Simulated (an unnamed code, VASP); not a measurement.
# MoWSeS3: VASP beside the unnamed code, part 2 of 2

Wanted: the spread between two codes on one cell, functional and k mesh. The cell is taken from a series of runs on this material, whose earlier steps may have relaxed, scaled, displaced or heated it; both programs get it as it stands.

VASP 6.6.1 and the unnamed code.

So far: The starting structure; VASP: single point, LDA, pair 1; the unnamed code: single point, LDA, pair 1; Side by side.

**5. VASP: single point, LDA, pair 2**

Level of this step: LDA, no spin polarisation; plane waves and PAW (Mo_sv, S, Se, W) (VASP).

A single point takes one fixed geometry, so differences don't come from the geometry; what else differs is listed under the comparison.

The input, INCAR:

```
SYSTEM = MoWSeS3
PREC = Accurate
ENCUT = 520
EDIFF = 1E-06
NELM = 120
ISMEAR = -1
SIGMA = 0.02
LREAL = .FALSE.
ALGO = Normal
GGA = PW92
NBANDS = 28
LASPH = .TRUE.
LORBIT = 11
LWAVE = .FALSE.
LCHARG = .FALSE.
ISIF = 2
LDIPOL = .TRUE.
IDIPOL = 3
DIPOL = 0.5 0.5 0.501
LVHAR = .TRUE.
GGA_COMPAT = .FALSE.
EFERMI = MIDGAP
NELMDL = -8
KPAR = 2
```

The input, POSCAR:

```
MoWSeS3
1.0
    3.1550065893      0.0000000000      0.0000000000
   -1.5775032947      2.7323158554      0.0000000000
    0.0000000000      0.0000000000     41.7000000000
Mo S Se W
1 3 1 1
Direct
    0.3333333333      0.6666666667      0.4301214285
    0.6666666666      0.3333333334      0.4668163373
    0.3333333333      0.6666666667      0.6106319805
    0.3333333333      0.6666666667      0.5362741724
    0.6666666666      0.3333333334      0.3893680195
    1.0000000000      0.0000000000      0.5734614976
```

The input, KPOINTS:

```
Automatic mesh
0
Gamma
9 9 1
0 0 0
```

The projector-augmented-wave data sets are Mo_sv, S, Se and W (LDA family, release 64).

Launch:

```console
mpirun -np 2 vasp_std
```

Numbers of over 12 decimals in the logs are rounded to 6 here.

The log of the run:

```text
[banner, memory and clock lines left out]
running    2 mpi-ranks, on    1 nodes
[...]
[... a notice as in an earlier step ...]

 LDA part: xc-table for (Slater(with rela. corr.)+PW92), standard interpolation
 POSCAR, INCAR and KPOINTS ok, starting setup
[...]
entering main loop
       N       E                     dE             d eps       ncg     rms          rms(c)
DAV:   1     0.315098984219E+03    0.31510E+03   -0.19867E+04   864   0.122E+03
DAV:   2    -0.180406967698E+02   -0.33314E+03   -0.32670E+03   936   0.257E+02
DAV:   3    -0.513091618410E+02   -0.33268E+02   -0.32946E+02   792   0.809E+01
DAV:   4    -0.523174151035E+02   -0.10083E+01   -0.10022E+01   968   0.149E+01
[...]
DAV:  27    -0.497340067769E+02   -0.31609E-05   -0.60854E-08   460   0.578E-04    0.140E-04
DAV:  28    -0.497340081574E+02   -0.13804E-05   -0.27514E-08   436   0.382E-04    0.136E-04
DAV:  29    -0.497340085393E+02   -0.38190E-06   -0.38432E-09   396   0.179E-04
   1 F= -.49734009E+02 E0= -.49734009E+02  d E =-.524523E-11
```

OUTCAR, selected parts (step 5):

```text
  Total       -0.0515601     -0.0515601      0.0013980      0.0000000      0.0000000      0.0000000
  in kB       -0.2298036     -0.2298036      0.0062308      0.0000000      0.0000000      0.0000000
  external PRESSURE =      -0.1511255 kB  Pullay stress =       0.0000000 kB

 POSITION                                       TOTAL-FORCE (eV/Angst)
 -----------------------------------------------------------------------------------
     -0.00000      1.82154     17.93606         0.000000      0.000000      0.067434
      1.57750      0.91077     19.46624        -0.000000     -0.000000     -0.001340
     -0.00000      1.82154     25.46335         0.000000      0.000000     -0.025102
     -0.00000      1.82154     22.36263        -0.000000     -0.000000      0.025261
      1.57750      0.91077     16.23665        -0.000000     -0.000000     -0.067794
      0.00000      0.00000     23.91334        -0.000000     -0.000000      0.001540
 -----------------------------------------------------------------------------------
    total drift:                                0.000000     -0.000000     -0.000179

  FREE ENERGIE OF THE ION-ELECTRON SYSTEM (eV)
  ---------------------------------------------------
  free  energy   TOTEN  =       -49.7340085393 eV

  energy  without entropy=      -49.7340085393  energy(sigma->0) =      -49.73400854

[... 1 part as in an earlier step ...]

[... 2 further parts left out ...]
[key lines of the parts left out:]
E-fermi :  -1.0148
```

**6. The unnamed code: single point, LDA, pair 2**

The same cell, functional (in two slightly different forms), mesh and smearing now go to the unnamed code, which takes its cutoff from its data sets.

The cell is taken from a series of runs on this material, whose earlier steps may have relaxed, scaled, displaced or heated it; both programs get it as it stands.

The input, input.yaml:

```yaml
crystal:
  lattice:
    - [3.1550065893, 0.0, 0.0]
    - [-1.5775032947, 2.7323158554, 0.0]
    - [0.0, 0.0, 41.7]
  atoms:
    - { symbol: Mo, position: [0.3333333333, 0.6666666667, 0.4301214285] }
    - { symbol: S, position: [0.6666666667, 0.3333333333, 0.4668163373] }
    - { symbol: Se, position: [0.6666666667, 0.3333333333, 0.3893680195] }
    - { symbol: W, position: [0.0, 0.0, 0.5734614976] }
    - { symbol: S, position: [0.3333333333, 0.6666666667, 0.6106319805] }
    - { symbol: S, position: [0.3333333333, 0.6666666667, 0.5362741724] }
  periodic: [true, true, false]
kpoints:
  mp_grid: { grid: [9, 9, 1] }
  band_path:
    path:
      - [0, 0, 0]
      - [0.5, 0, 0]
      - [0.3333333333333, 0.3333333333333, 0]
      - [0, 0, 0]
    npoints: 10
hamiltonian:
  xc: lda
  pseudopotentials: { kind: paw, paw: { folder: soft_1 }, xc_functional: pbe }
scf:
  occupations: { method: fermi_dirac, width: 0.02 }
  n_extra_bands: 6
output:
  eigenvalues: true
  forces: true
  stress: true
  write_density: true
  write_potential: true
  elf: true
  volumetric_format: npy
```

Launch:

```console
dft run input.yaml --threads 2 --pin off --max-ram 92160MiB --backend cuda --events-out ev --progress --plain --runs-dir out --devices 1 --max-vram 13GiB
```

The log of the run:

```text
[...]
GPUs: using 1 of 1 available (devices: 1).
[...]
GPU FFT provider: cuFFT
GPU libraries: cuBLAS 13.8.2, cuFFT 12.4.0, cuSOLVER 12.3.4
Crystal: 6 atoms, lattice volume = 359.474 Å³
Basis set: ecut = 420 eV, 6919 PW (Γ)
Bands: 37, of which v1, the nominal top of the filled ones, is band 31 counted from 1 (30 counted from 0)
Symmetry: 6 space group operations
[...]
k-point 0: bands = [... 27 lower, -6.9652, -6.9652, -6.1172, -5.0730, -2.8376, -2.8376, -2.6204, -2.6204, ... 2 higher]
  k-point 1: bands = [... 27 lower, -7.0065, -6.8615, -6.1220, -5.3797, -3.1884, -3.0328, -2.8130, -2.7961, ... 2 higher]
  k-point 2: bands = [... 27 lower, -7.2961, -7.0095, -6.4792, -6.2099, -3.9102, -3.2521, -3.2483, -2.8952, ... 2 higher]
  k-point 11: bands = [... 27 lower, -8.1278, -7.8548, -5.8769, -5.5954, -4.0177, -3.7533, -3.1438, -2.5398, ... 2 higher]
[key lines of the parts left out:]
SCF converged after 13 iterations
Free energy (F): -22970.631599 eV
Fermi energy:    -4.624145 eV
P = ½ c Tr σ = 0.0038 N/m
```

It took 7.7 s on 1 × NVIDIA H100 80GB HBM3 (shared by up to 6 runs) with 2 threads of AMD EPYC 7R13 (Zen 3), shared host; peak memory 1.1 GiB.

**7. Differences**

What differs besides the data sets and the points named for the pairs above, as far as they apply: the data sets hold 62 valence electrons in the unnamed code (on its PAW soft_1 files) and 44 in VASP. Total energies have different zeros and are not compared.

Compared:

```tsv
quantity	unnamed code	VASP	difference
gap on the k mesh (eV)	0.947	0.966	-0.019
```

Forces (eV/Å; atoms numbered as in POSCAR):

```tsv
atom	unnamed code x, y, z	VASP x, y, z
Mo1	0.000, 0.000, 0.003	0.000, 0.000, 0.067
S2	0.000, 0.000, -0.001	0.000, 0.000, -0.001
S3	0.000, 0.000, 0.001	0.000, 0.000, -0.025
S4	0.000, 0.000, -0.001	0.000, 0.000, 0.025
Se5	0.000, 0.000, -0.003	0.000, 0.000, -0.068
W6	0.000, 0.000, 0.000	0.000, 0.000, 0.002
```

The forces differ by 23 meV/Å r.m.s., where the r.m.s. force is 0.001 eV/Å in the unnamed code and 0.024 eV/Å in VASP: the atoms lie near their places of rest in the unnamed code, so a percentage would say little (all taken over all components). A gap on the mesh is an upper bound, since the band edges may lie between its points; neither run holds spin-orbit coupling, which can move the band edges of a compound of W. Where the cell holds vacuum, a pressure given here is an average over it and none of the material.

**8. VASP: single point, LDA, spin-orbit coupling**

With cell and atoms fixed, the geometry can't cause a difference; cores, projectors, grids and the points listed under the comparison can.

The input, INCAR:

```
SYSTEM = MoWSeS3
PREC = Accurate
ENCUT = 520
EDIFF = 1E-06
NELM = 200
ISMEAR = -1
SIGMA = 0.02
LREAL = .FALSE.
ALGO = Normal
GGA = PW92
LNONCOLLINEAR = .TRUE.
MAGMOM = 0 0 0 0 0 0 0 0 0 0 0 0 0 0 0 0 0 0
NBANDS = 56
GGA_COMPAT = .FALSE.
LASPH = .TRUE.
LSORBIT = .TRUE.
LMAXMIX = 4
LORBIT = 11
LWAVE = .FALSE.
LCHARG = .FALSE.
ISIF = 2
LDIPOL = .TRUE.
IDIPOL = 3
DIPOL = 0.5 0.5 0.501
LVHAR = .TRUE.
EFERMI = MIDGAP
NELMDL = -8
KPAR = 2
```

POSCAR is that of step 5.

KPOINTS is that of step 5.

Launch:

```console
mpirun -np 2 vasp_ncl
```

The log of the run:

```text
[... set-up lines as in an earlier step ...]
 entering main loop
       N       E                     dE             d eps       ncg     rms          rms(c)
DAV:   1     0.382526742409E+03    0.38253E+03   -0.18933E+04  2480   0.122E+03
DAV:   2    -0.893021022613E+01   -0.39146E+03   -0.38195E+03  2936   0.280E+02
DAV:   3    -0.510688946626E+02   -0.42139E+02   -0.41635E+02  2464   0.915E+01
DAV:   4    -0.525547910624E+02   -0.14859E+01   -0.14741E+01  2840   0.184E+01
[...]
DAV:  28    -0.500192078718E+02   -0.32148E-05   -0.49388E-08  1552   0.593E-04    0.194E-04
DAV:  29    -0.500192092669E+02   -0.13951E-05   -0.21315E-08  1432   0.379E-04    0.136E-04
DAV:  30    -0.500192096588E+02   -0.39187E-06   -0.26119E-09  1304   0.229E-04
   1 F= -.50019210E+02 E0= -.50019210E+02  d E =-.650402E-11  mag=    -0.0000    -0.0000    -0.0000
```

From OUTCAR (step 8):

```text
  Total       -0.0614073     -0.0614073      0.0051910      0.0000000      0.0000000      0.0000000
  in kB       -0.2736926     -0.2736926      0.0231363      0.0000000      0.0000000      0.0000000
  external PRESSURE =      -0.1747496 kB  Pullay stress =       0.0000000 kB

 POSITION                                       TOTAL-FORCE (eV/Angst)
 -----------------------------------------------------------------------------------
     -0.00000      1.82154     17.93606         0.000000     -0.000000      0.072455
      1.57750      0.91077     19.46624        -0.000000     -0.000000      0.001164
     -0.00000      1.82154     25.46335         0.000000      0.000000     -0.028154
     -0.00000      1.82154     22.36263        -0.000000     -0.000000      0.028349
      1.57750      0.91077     16.23665         0.000000     -0.000000     -0.075035
      0.00000      0.00000     23.91334         0.000000     -0.000000      0.001221
 -----------------------------------------------------------------------------------
    total drift:                                0.000001     -0.000000     -0.000192

  FREE ENERGIE OF THE ION-ELECTRON SYSTEM (eV)
  ---------------------------------------------------
  free  energy   TOTEN  =       -50.0192096588 eV

  energy  without entropy=      -50.0192096588  energy(sigma->0) =      -50.01920966

 magnetization (x)
# of ion       s       p       d       tot
------------------------------------------
    1        0.000   0.000   0.000   0.000
    2        0.000   0.000   0.000   0.000
    3        0.000   0.000   0.000   0.000
    4        0.000   0.000   0.000   0.000
    5        0.000  -0.000   0.000  -0.000
    6        0.000   0.000   0.000   0.000
--------------------------------------------------
tot          0.000   0.000   0.000   0.000

 magnetization (y)
# of ion       s       p       d       tot
------------------------------------------
    1        0.000   0.000   0.000   0.000
    2        0.000   0.000   0.000   0.000
    3        0.000   0.000   0.000   0.000
    4        0.000   0.000   0.000   0.000
    5        0.000   0.000   0.000   0.000
    6       -0.000  -0.000   0.000  -0.000
--------------------------------------------------
tot          0.000   0.000   0.000   0.000

 magnetization (z)
# of ion       s       p       d       tot
------------------------------------------
    1        0.000   0.000  -0.000  -0.000
    2        0.000   0.000   0.000   0.000
    3        0.000   0.000   0.000   0.000
    4        0.000   0.000   0.000   0.000
    5        0.000  -0.000   0.000  -0.000
    6       -0.000   0.000  -0.000   0.000
--------------------------------------------------
tot          0.000   0.000  -0.000   0.000

[... 1 part as in an earlier step ...]

[... 2 further parts left out ...]
[key lines of the parts left out:]
E-fermi :  -1.0160
```

**9. The unnamed code: single point, LDA, spin-orbit coupling**

The same cell, functional (in two slightly different forms), mesh and smearing now go to the unnamed code, which takes its cutoff from its data sets.

The cell is taken from a series of runs on this material, whose earlier steps may have relaxed, scaled, displaced or heated it; both programs get it as it stands.

input.yaml, as its differences from that of step 6:

```diff
@@ -17,13 +17,16 @@
     path:
-      - [0, 0, 0]
-      - [0.5, 0, 0]
-      - [0.3333333333333, 0.3333333333333, 0]
-      - [0, 0, 0]
-    npoints: 10
+      - [0.0, 0.0, 0.0]
+      - [0.5, 0.0, 0.0]
+      - [0.3333333333, 0.3333333333, 0.0]
+      - [0.1666666667, 0.1666666667, 0.0]
+    npoints: 1
 hamiltonian:
   xc: lda
-  pseudopotentials: { kind: paw, paw: { folder: soft_1 }, xc_functional: pbe }
+  pseudopotentials: { kind: paw_fr, paw: { folder: soft_1 }, xc_functional: pbe }
 scf:
   occupations: { method: fermi_dirac, width: 0.02 }
-  n_extra_bands: 6
+  n_extra_bands: 12
+magnetization:
+  noncollinear: true
+  spin_orbit: true
 output:
@@ -32,5 +35 @@
   stress: true
-  write_density: true
-  write_potential: true
-  elf: true
-  volumetric_format: npy
```

Launch:

```console
dft run input.yaml --threads 2 --pin off --max-ram 92160MiB --backend cuda --events-out ev --progress --plain --runs-dir out --devices 1 --max-vram 13GiB
```

The log of the run:

```text
[...]
GPUs: using 1 of 1 available (devices: 1).
[...]
non-collinear run that drives no moment, with spin-orbit: no starting moment large enough to seed its density (crystal.atoms[].spin), no starting occupations that ask for one, no magnetisation constraint and no magnetic field, so the semilocal B_xc is pinned to zero
[...]
k-point 1: bands = [... 58 lower, -6.1302, -6.0841, -5.3704, -5.3628, -3.2091, -3.1967, -3.0471, -3.0359, ... 8 higher]
  k-point 2: bands = [... 58 lower, -6.4837, -6.4572, -6.1972, -6.1869, -3.9252, -3.8908, -3.3049, -3.2932, ... 8 higher]
  k-point 11: bands = [... 58 lower, -5.9555, -5.7977, -5.7902, -5.3710, -4.0247, -4.0115, -3.7851, -3.7546, ... 8 higher]
[key lines of the parts left out:]
SCF converged after 14 iterations
Magnetization: |M| = 0.0000 μB,  M = (+0.0000, +0.0000, +0.0000) μB
Free energy (F): -22995.564769 eV
Fermi energy:    -4.617785 eV
P = ½ c Tr σ = -0.0139 N/m
```

Wall time 12 s (1 × NVIDIA H100 80GB HBM3 (shared by up to 6 runs) with 2 threads of AMD EPYC 7R13 (Zen 3), shared host); peak memory 1.2 GiB.

**10. Differences**

What differs besides the data sets and the points named for the pairs above, as far as they apply: spin-orbit coupling enters by fully relativistic files in the unnamed code and inside the spheres in VASP; the data sets hold 62 valence electrons in the unnamed code (on its PAW fully relativistic soft_1 files) and 44 in VASP. Total energies have different zeros and are not compared.

Both answers:

```tsv
quantity	unnamed code	VASP	difference
gap on the k mesh (eV)	0.921	0.940	-0.019
```

Forces (eV/Å; atoms numbered as in POSCAR):

```tsv
atom	unnamed code x, y, z	VASP x, y, z
Mo1	0.000, 0.000, 0.007	0.000, 0.000, 0.072
S2	0.000, 0.000, 0.000	0.000, 0.000, 0.001
S3	0.000, 0.000, 0.002	0.000, 0.000, -0.028
S4	0.000, 0.000, -0.001	0.000, 0.000, 0.028
Se5	0.000, 0.000, -0.008	0.000, 0.000, -0.075
W6	0.000, 0.000, 0.000	0.000, 0.000, 0.001
```

The forces differ by 24 meV/Å r.m.s., where the r.m.s. force is 0.003 eV/Å in the unnamed code and 0.026 eV/Å in VASP: the atoms lie near their places of rest in the unnamed code, so a percentage would say little (all taken over all components). A gap on the mesh is an upper bound, since the band edges may lie between its points. Where the cell holds vacuum, a pressure given here is an average over it and none of the material.

**11. Summary of results**

```yaml
r_m_s_force_difference_single_point_lda_pair_1: 23 meV/Å
r_m_s_force_difference_single_point_lda_pair_2: 23 meV/Å
r_m_s_force_difference_single_point_lda_spin_orbit_coupling: 24 meV/Å
```

The r.m.s. force difference is 24 meV/Å (single point, LDA, spin-orbit coupling), beyond the 12 meV/Å picked in this series as the mark of a large difference. The data sets hold unlike numbers of valence electrons (62 in the unnamed code and 44 in VASP), so part of the differences may come from the potentials. What causes the difference of the single point, LDA, pair 1 pair stays open here. What causes the difference of the single point, LDA, pair 2 pair stays open here. What causes the difference of the single point, LDA, spin-orbit coupling pair stays open here. Pairs 1 and 2 hold one cell, so they aren't independent. Such differences can come from data sets, numerical settings and the points named under the comparisons, not from the functional's error against experiment.

[Lines on the potential files, build, host, timing and source positions are cut from VASP's logs without a mark.]

[Logs are printed without paths, hosts, clocks, repeated set-up lines and the standing remarks that a program may print on its own settings, such as how far it seeks lower states.]

[Hosts, paths, dates, database ids (printed as entryN), source tags and the programs' standing remarks are cut or masked in the printed files.]

[VASP runs that did not converge can be left out without a line of their own.]
